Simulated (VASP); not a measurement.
Wanted: the native input for a VASP 6.6.1 run.

| Quantity | Value |
| --- | --- |
| Task | electrostatic potential |
| Functional | RPBE |
| Dispersion | D3 |
| Potentials or basis | VASP PAW PBE potentials, release 64 (Cs_sv, Cl, O) |
| Cutoff | 520 eV |
| k mesh | 6 × 6 × 3 |
| Occupations | gaussian, width 0.1 eV |
| Spin | no spin polarisation |
| Further INCAR settings | ALGO = Normal; EDIFF = 1e-07 |

The structure of CsClO2 lies in POSCAR:

```
CsClO2
1.0
    3.3841850000     -3.4221460000      0.0000000000
    3.3841850000      3.4221460000      0.0000000000
    0.0000000000      0.0000000000      8.5735950000
Cs Cl O
2 2 4
Direct
    0.5000000000      0.5000000000      0.0000000000
    0.5000000000      0.5000000000      0.5000000000
    0.0241760000      0.9758240000      0.7500000000
    0.9758240000      0.0241760000      0.2500000000
    0.3487610000      0.0349920000      0.7500000000
    0.9650080000      0.6512390000      0.7500000000
    0.0349920000      0.3487610000      0.2500000000
    0.6512390000      0.9650080000      0.2500000000
```

The cell comes from a database or a generator and needn't be the stable form of this composition.

The input as run:

INCAR

```
SYSTEM = CsClO2
ALGO     = Normal         ! electronic algorithm
EDIFF    = 1E-7           ! SCF threshold, eV
ENCUT    = 520            ! plane-wave cutoff, eV
GGA      = RP             ! functional
ISIF     = 2              ! what is computed and relaxed
ISMEAR   = 0              ! smearing method
IVDW     = 11             ! dispersion correction
LASPH    = .True.         ! aspherical terms in the spheres
LCHARG   = .True.         ! write CHGCAR
LREAL    = .False.        ! projectors in reciprocal space
LVHAR    = .True.       
LWAVE    = .False.        ! write WAVECAR
NELM     = 60             ! most SCF steps
PREC     = Accurate       ! precision mode
SIGMA    = 0.1            ! smearing width, eV
```

KPOINTS

```
k-points
0
Gamma
  6 6 3
  0 0 0
```

Potentials or basis: VASP PAW PBE potentials, release 64 (Cs_sv, Cl, O).

Launch:

```sh
$ cat potpaw_PBE.64/Cs_sv/POTCAR potpaw_PBE.64/Cl/POTCAR potpaw_PBE.64/O/POTCAR > POTCAR
$ mpirun -np 1 vasp_std > vasp.out
```

It gave:

```json
{
  "Pressure": "0.4 GPa",
  "Largest force": "0.196 eV/Å",
  "Band gap on the k mesh": "2.51 eV, indirect (least direct gap 2.78 eV)",
  "Dispersion energy per atom": "-0.253 eV"
}
```

Caveat: the PAW data sets were made with another functional, which shifts forces and pressure a little; spin-orbit coupling is left out, which moves the levels of the heavy elements; an odd mesh through Γ misses points on the zone boundary, where band edges often lie.

Run time: 99 s on 1 thread of Intel(R) Xeon(R) Platinum 8488C (Sapphire Rapids), with other jobs on the host, peak memory 0.35 GiB.
